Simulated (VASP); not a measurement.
Computed with PBE GGA, VASP's PBE PAW potentials (set 64) (plane waves; VASP).

A VASP calculation is set up with these files.

INCAR:
```
! general
SYSTEM   =  ZrS2
PREC     =  Accurate
ENCUT    =  520
LREAL    =  .False.
LASPH    =  .True.

! electronic loop
EDIFF    =  1E-7
NELM     =  100
ALGO     =  Normal
LMAXMIX  =  4

! smearing
ISMEAR   =  0
SIGMA    =  0.05

! functional
GGA      =  PE

! ions
IBRION   =  2
NSW      =  30
ISIF     =  4
EDIFFG   =  -0.01

! output
LWAVE    =  .False.
LCHARG   =  .False.
```

File KPOINTS:
```
K-points
0
Gamma
8 8 4
0 0 0
```

File POSCAR:
```
ZrS2
1
    1.8231283501    -3.1577509534     0.0000000000
    1.8231283501     3.1577509534     0.0000000000
    0.0000000000     0.0000000000     6.4806395960
Zr S
1 2
Direct
  0.0000000000   0.0000000000   0.0000000000
  0.3333330000   0.6666670000   0.2214904522
  0.6666670000   0.3333330000   0.7785095478
```

POTCAR, in this order: Zr_sv S (PBE.64 set). Program: vasp_std.

What VASP printed:

**OUTCAR**
```
 ion  position               nearest neighbor table
   1  0.000  0.000  0.000-   2 2.55   3 2.55   3 2.55   2 2.55   3 2.55   2 2.55
   2  0.333  0.667  0.221-   1 2.55   1 2.55   1 2.55
   3  0.667  0.333  0.779-   1 2.55   1 2.55   1 2.55
  LATTYP: Found a hexagonal cell.
 ALAT       =     3.6462567195
 C/A-ratio  =     1.7773404602
 Subroutine PRICEL returns:
 Original cell was already a primitive cell.
 Subroutine GETGRP returns: Found 12 space group operations
The static configuration has the point symmetry D_3d.
The dynamic configuration has the point symmetry D_3d.
 Subroutine INISYM returns: Found 12 space group operations
 Subroutine IBZKPT returns following result:
 Found     35 irreducible k-points:

 Following reciprocal coordinates:
            Coordinates               Weight
  0.000000  0.000000  0.000000      1.000000
  0.125000 -0.000000  0.000000      6.000000
  0.250000 -0.000000  0.000000      6.000000
  0.375000 -0.000000  0.000000      6.000000
  0.500000 -0.000000  0.000000      3.000000
  0.125000  0.125000  0.000000      6.000000
  0.250000  0.125000  0.000000     12.000000
  0.375000  0.125000  0.000000     12.000000
  0.250000  0.250000  0.000000      6.000000
  0.375000  0.250000  0.000000      6.000000
  0.000000  0.000000  0.250000      2.000000
  0.125000 -0.000000  0.250000      6.000000
 -0.000000  0.125000  0.250000      6.000000
  0.250000 -0.000000  0.250000      6.000000
 -0.000000  0.250000  0.250000      6.000000
  0.375000 -0.000000  0.250000      6.000000
 -0.000000  0.375000  0.250000      6.000000
  0.500000 -0.000000  0.250000      6.000000
  0.125000  0.125000  0.250000     12.000000
  0.250000  0.125000  0.250000     12.000000
 -0.125000  0.375000  0.250000     12.000000
  0.375000  0.125000  0.250000     12.000000
 -0.125000  0.500000  0.250000     12.000000
  0.250000  0.250000  0.250000     12.000000
  0.375000  0.250000  0.250000     12.000000
  0.000000  0.000000  0.500000      1.000000
  0.125000 -0.000000  0.500000      6.000000
  0.250000 -0.000000  0.500000      6.000000
  0.375000 -0.000000  0.500000      6.000000
  0.500000 -0.000000  0.500000      3.000000
  0.125000  0.125000  0.500000      6.000000
  0.250000  0.125000  0.500000     12.000000
  0.375000  0.125000  0.500000     12.000000
  0.250000  0.250000  0.500000      6.000000
  0.375000  0.250000  0.500000      6.000000
   k-points           NKPTS =     35   k-points in BZ     NKDIM =     35   number of bands    NBANDS=     16
   number of dos      NEDOS =    301   number of ions     NIONS =      3
   total plane-waves  NPLWV =  37632
   dimension x,y,z NGX =    28 NGY =   28 NGZ =   48
   dimension x,y,z NGXF=    56 NGYF=   56 NGZF=   96
   ions per type =               1   2
   PREC   = accura    normal or accurate (medium, high low for compatibility)
   ISTART =      0    job   : 0-new  1-cont  2-samecut
   ICHARG =      2    charge: 1-file 2-atom 10-const
   ISPIN  =      1    spin polarized calculation?
   LNONCOLLINEAR =      F non collinear calculations
   LSORBIT =      F    spin-orbit coupling
   INIWAV =      1    electr: 0-lowe 1-rand  2-diag
   ENCUT  =  520.0 eV  38.22 Ry    6.18 a.u.   6.78  6.78 12.05*2*pi/ulx,y,z
   NELM   =    100;   NELMIN=  2; NELMDL= -5     # of ELM steps
   EDIFF  = 0.1E-06   stopping-criterion for ELM
   LREAL  =      F    real-space projection
   NLSPLINE    = F    spline interpolate recip. space projectors
   LMAXMIX     =    4 max onsite mixed and CHGCAR
   VOSKOWN=      0    Vosko Wilk Nusair interpolation
   EDIFFG = -.1E-01   stopping-criterion for IOM
   NSW    =     30    number of steps for IOM
...
```

OSZICAR:
```
       N       E                     dE             d eps       ncg     rms          rms(c)
DAV:   1     0.184444206916E+03    0.18444E+03   -0.11988E+04  1120   0.137E+03
DAV:   2    -0.126641269714E+02   -0.19711E+03   -0.19399E+03  1456   0.317E+02
DAV:   3    -0.232320228767E+02   -0.10568E+02   -0.10548E+02  1968   0.712E+01
DAV:   4    -0.234950020673E+02   -0.26298E+00   -0.26291E+00  1608   0.999E+00
DAV:   5    -0.235049818509E+02   -0.99798E-02   -0.99796E-02  1808   0.141E+00    0.174E+01
DAV:   6    -0.214729857326E+02    0.20320E+01   -0.82392E+00  1304   0.164E+01    0.860E+00
DAV:   7    -0.214149087697E+02    0.58077E-01   -0.68144E-01  1776   0.490E+00    0.378E+00
DAV:   8    -0.214202435842E+02   -0.53348E-02   -0.80346E-02  1472   0.197E+00    0.699E-01
DAV:   9    -0.214209333375E+02   -0.68975E-03   -0.10173E-02  1672   0.706E-01    0.432E-01
DAV:  10    -0.214211870813E+02   -0.25374E-03   -0.18600E-03  1512   0.317E-01    0.149E-01
DAV:  11    -0.214212014481E+02   -0.14367E-04   -0.14172E-04  1552   0.861E-02    0.508E-02
DAV:  12    -0.214212415956E+02   -0.40148E-04   -0.72458E-05  1304   0.594E-02    0.294E-02
DAV:  13    -0.214212422123E+02   -0.61665E-06   -0.16143E-06  1696   0.778E-03    0.147E-02
DAV:  14    -0.214212438271E+02   -0.16148E-05   -0.31510E-06  1528   0.123E-02    0.231E-03
DAV:  15    -0.214212438762E+02   -0.49071E-07   -0.17265E-07  1216   0.248E-03
   1 F= -.21421244E+02 E0= -.21421244E+02  d E =-.214212E+02
       N       E                     dE             d eps       ncg     rms          rms(c)
DAV:   1    -0.214315600354E+02   -0.10316E-01   -0.87124E-01  1120   0.524E+00    0.683E-01
DAV:   2    -0.214316303323E+02   -0.70297E-04   -0.37702E-02  1216   0.125E+00    0.304E-01
DAV:   3    -0.214312856078E+02    0.34472E-03   -0.14161E-03  1800   0.243E-01    0.195E-01
DAV:   4    -0.214311679047E+02    0.11770E-03   -0.83094E-04  1272   0.178E-01    0.410E-02
DAV:   5    -0.214311624627E+02    0.54420E-05   -0.66300E-05  1456   0.540E-02    0.226E-02
DAV:   6    -0.214311614849E+02    0.97786E-06   -0.21600E-05  1360   0.277E-02    0.979E-03
DAV:   7    -0.214311612385E+02    0.24639E-06   -0.42889E-06  1392   0.128E-02    0.209E-03
DAV:   8    -0.214311614344E+02   -0.19591E-06   -0.18512E-07  1224   0.323E-03    0.749E-04
DAV:   9    -0.214311615406E+02   -0.10624E-06   -0.51310E-08   832   0.194E-03    0.313E-04
DAV:  10    -0.214311615550E+02   -0.14320E-07   -0.10784E-08   744   0.807E-04
   2 F= -.21431162E+02 E0= -.21431162E+02  d E =-.991768E-02
       N       E                     dE             d eps       ncg     rms          rms(c)
DAV:   1    -0.214358638219E+02   -0.47023E-02   -0.14209E+00  1120   0.669E+00    0.855E-01
DAV:   2    -0.214360151499E+02   -0.15133E-03   -0.61866E-02  1200   0.160E+00    0.380E-01
DAV:   3    -0.214354728455E+02    0.54230E-03   -0.22913E-03  1776   0.310E-01    0.244E-01
DAV:   4    -0.214352842612E+02    0.18858E-03   -0.13221E-03  1240   0.225E-01    0.533E-02
DAV:   5    -0.214352758831E+02    0.83781E-05   -0.10805E-04  1424   0.684E-02    0.289E-02
DAV:   6    -0.214352744564E+02    0.14267E-05   -0.34576E-05  1312   0.350E-02    0.127E-02
DAV:   7    -0.214352740700E+02    0.38635E-06   -0.71325E-06  1336   0.165E-02    0.259E-03
DAV:   8    -0.214352743627E+02   -0.29271E-06   -0.30498E-07  1304   0.416E-03    0.868E-04
DAV:   9    -0.214352744965E+02   -0.13381E-06   -0.73201E-08   824   0.220E-03    0.388E-04
DAV:  10    -0.214352745160E+02   -0.19454E-07   -0.12908E-08   656   0.865E-04
   3 F= -.21435275E+02 E0= -.21435275E+02  d E =-.140306E-01
       N       E                     dE             d eps       ncg     rms          rms(c)
DAV:   1    -0.214484781810E+02   -0.13204E-01   -0.60660E-01  1120   0.614E+00    0.640E-01
DAV:   2    -0.214393818674E+02    0.90963E-02   -0.36364E-02  1272   0.129E+00    0.319E-01
DAV:   3    -0.214379294851E+02    0.14524E-02   -0.35670E-03  1488   0.388E-01    0.137E-01
DAV:   4    -0.214375633223E+02    0.36616E-03   -0.95554E-04  1584   0.219E-01    0.482E-02
DAV:   5    -0.214375468369E+02    0.16485E-04   -0.13490E-04  1512   0.724E-02    0.216E-02
DAV:   6    -0.214375518802E+02   -0.50433E-05   -0.16087E-05  1464   0.269E-02    0.936E-03
DAV:   7    -0.214375539350E+02   -0.20548E-05   -0.45582E-06  1184   0.142E-02    0.404E-03
DAV:   8    -0.214375545310E+02   -0.59599E-06   -0.48727E-07  1520   0.530E-03    0.184E-03
DAV:   9    -0.214375546345E+02   -0.10354E-06   -0.32732E-07  1048   0.316E-03    0.742E-04
DAV:  10    -0.214375546489E+02   -0.14317E-07   -0.24155E-08   656   0.112E-03
   4 F= -.21437555E+02 E0= -.21437555E+02  d E =-.228013E-02
       N       E                     dE             d eps       ncg     rms          rms(c)
DAV:   1    -0.214422235562E+02   -0.46689E-02   -0.23770E-01  1120   0.384E+00    0.402E-01
DAV:   2    -0.214386706056E+02    0.35530E-02   -0.14199E-02  1272   0.806E-01    0.199E-01
DAV:   3    -0.214381002536E+02    0.57035E-03   -0.13995E-03  1480   0.242E-01    0.857E-02
DAV:   4    -0.214379572537E+02    0.14300E-03   -0.37577E-04  1592   0.137E-01    0.297E-02
DAV:   5    -0.214379512186E+02    0.60351E-05   -0.52136E-05  1512   0.449E-02    0.135E-02
DAV:   6    -0.214379533087E+02   -0.20901E-05   -0.62089E-06  1464   0.167E-02    0.584E-03
DAV:   7    -0.214379541333E+02   -0.82462E-06   -0.17598E-06  1200   0.884E-03    0.251E-03
DAV:   8    -0.214379543857E+02   -0.25239E-06   -0.18235E-07  1272   0.330E-03    0.116E-03
DAV:   9    -0.214379544329E+02   -0.47194E-07   -0.10925E-07   688   0.202E-03
   5 F= -.21437954E+02 E0= -.21437954E+02  d E =-.267992E-02
       N       E                     dE             d eps       ncg     rms          rms(c)
DAV:   1    -0.214379654484E+02   -0.11063E-04   -0.64534E-04  1120   0.200E-01    0.211E-02
DAV:   2    -0.214379558436E+02    0.96048E-05   -0.38690E-05  1280   0.420E-02    0.103E-02
DAV:   3    -0.214379542031E+02    0.16405E-05   -0.37553E-06  1488   0.126E-02    0.445E-03
DAV:   4    -0.214379537481E+02    0.45502E-06   -0.10402E-06  1584   0.721E-03    0.151E-03
DAV:   5    -0.214379537499E+02   -0.18167E-08   -0.12323E-07   744   0.230E-03
   6 F= -.21437954E+02 E0= -.21437954E+02  d E =-.267923E-02
       N       E                     dE             d eps       ncg     rms          rms(c)
DAV:   1    -0.214379703787E+02   -0.16631E-04   -0.26323E-03  1120   0.287E-01    0.389E-02
DAV:   2    -0.214379717376E+02   -0.13589E-05   -0.11515E-04  1192   0.687E-02    0.165E-02
DAV:   3    -0.214379709935E+02    0.74416E-06   -0.39711E-06  1784   0.130E-02    0.105E-02
DAV:   4    -0.214379708627E+02    0.13079E-06   -0.28553E-06  1256   0.103E-02    0.233E-03
DAV:   5    -0.214379708371E+02    0.25604E-07   -0.22177E-07  1112   0.313E-03
   7 F= -.21437971E+02 E0= -.21437971E+02  d E =-.170872E-04
```

File OUTCAR:
```
------------------------ aborting loop because EDIFF is reached ----------------------------------------
  FORCE on cell =-STRESS in cart. coord.  units (eV):
  Direction    XX          YY          ZZ          XY          YZ          ZX
  --------------------------------------------------------------------------------------
  Total        0.0938044      0.0938044      0.0980764      0.0000000     -0.0000000      0.0000000
  in kB        2.0141456      2.0141456      2.1058717      0.0000000     -0.0000000      0.0000000
  external PRESSURE =       2.0447210 kB  Pullay stress =       0.0000000 kB
  volume of cell :       74.62
      direct lattice vectors                 reciprocal lattice vectors
     1.839832680 -3.186683705 -0.000000000     0.271763843 -0.156902927  0.000000000
     1.839832680  3.186683705  0.000000000     0.271763843  0.156902927  0.000000000
    -0.000000000 -0.000000000  6.363494908    -0.000000000 -0.000000000  0.157146350
 POSITION                                       TOTAL-FORCE (eV/Angst)
 -----------------------------------------------------------------------------------
      1.83983     -3.18668     -0.00000        -0.000000      0.000000     -0.000000
      1.83983      1.06223      1.45067        -0.000000     -0.000000     -0.003635
      1.83983     -1.06223      4.91282         0.000000      0.000000      0.003635
 -----------------------------------------------------------------------------------
    total drift:                               -0.000000      0.000000     -0.000000
  FREE ENERGIE OF THE ION-ELECTRON SYSTEM (eV)
  ---------------------------------------------------
  free  energy   TOTEN  =       -21.4379708371 eV

  energy  without entropy=      -21.4379708371  energy(sigma->0) =      -21.43797084

 reached required accuracy - stopping structural energy minimisation
```
(Selected blocks of OUTCAR.)

**CONTCAR**
```
ZrS2
   1.00000000000000
     1.8398326802183096   -3.1866837054785129   -0.0000000000000000
     1.8398326802183096    3.1866837054785129    0.0000000000000000
    -0.0000000000000000   -0.0000000000000000    6.3634949080078194
  Zr              S
     1     2
Direct
     1.0000000000000000    0.0000000000000000    0.0000000000000000
     0.3333330000000032    0.6666669999999968    0.2279678510276443
     0.6666669999999968    0.3333330000000032    0.7720321489723558
```

Without a dispersion term in the relaxation, distances and binding between the weakly bound layers, chains or molecules are unreliable, and so is what depends on them.

The compound is ZrS2 in the 1T layered structure. This cell is one point of a volume scan, at 0.97 of the reference volume. Symmetry was kept, so distortions that lower it aren't found.
